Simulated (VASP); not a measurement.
VASP runs on BeSe share one base input (PBE GGA, plane waves, VASP's PBE PAW potentials (set 64)) and change the settings named in each case.

**KPOINTS**
```
kpoints
0
gamma
6 5 1
0 0 0
```

INCAR:
```
SYSTEM = BeSe
PREC = Accurate; ENCUT = 300; LREAL = .FALSE.
LASPH = .TRUE.
EDIFF = 1E-6; NELM = 100; ALGO = Normal
LMAXMIX = 4
ISMEAR = -1; SIGMA = 0.1
GGA = PE
ISIF = 2
LWAVE = .FALSE.; LCHARG = .FALSE.
```

File POSCAR:
```
BeSe
1
    3.3011870000     0.0000000000     0.0000000000
    0.0000000000     3.8997540000     0.0000000000
    0.0000000000     0.0000000000    16.4015510000
Be Se
2 2
Direct
  0.7500000000   0.8723000000   0.5732110000
  0.2500000000   0.3723000000   0.4267890000
  0.2500000000   0.5023000000   0.5569550000
  0.7500000000   0.0023000000   0.4430450000
```

POTCAR, in this order: Be Se (PBE.64 set). Program: vasp_std.

```json
[
 {"change": "base run", "E(σ→0) (eV/atom)": "-3.5761", "−TS (eV)": "-0.0037"},
 {"change": "GGA = PS", "E(σ→0) (eV/atom)": "-3.8759", "−TS (eV)": "…"},
 {"change": "GGA_COMPAT = .FALSE., LNONCOLLINEAR = .TRUE., LSORBIT = .TRUE., MAGMOM = 0.0 0.0 0.0 0.0 0.0 0.0 0.0 0.0 0.0 0.0 0.0 0.0, program vasp_ncl", "E(σ→0) (eV/atom)": "-3.5852", "−TS (eV)": "-0.0037"},
 {"change": "KPOINTS 2×2×1 Γ-centred mesh", "E(σ→0) (eV/atom)": "-3.3250", "−TS (eV)": "-0.0148"}
]
```

Task: Complete the blanks.

Result: 
- GGA = PS, −TS (eV): -0.0040

Energies of different potentials or functionals have different zeros.  The cell holds a wide vacuum, so values per volume refer to the whole cell.

Left out are runs that ran out of time, are held back, or changed the cell or the kind of run, fixed moments of cells without a moment, rows past the twelfth, gaps on odd meshes, pressures of charged cells and columns that move by less than the noise.

The cell is a sheet or thin cut with vacuum, built from a generated structure.
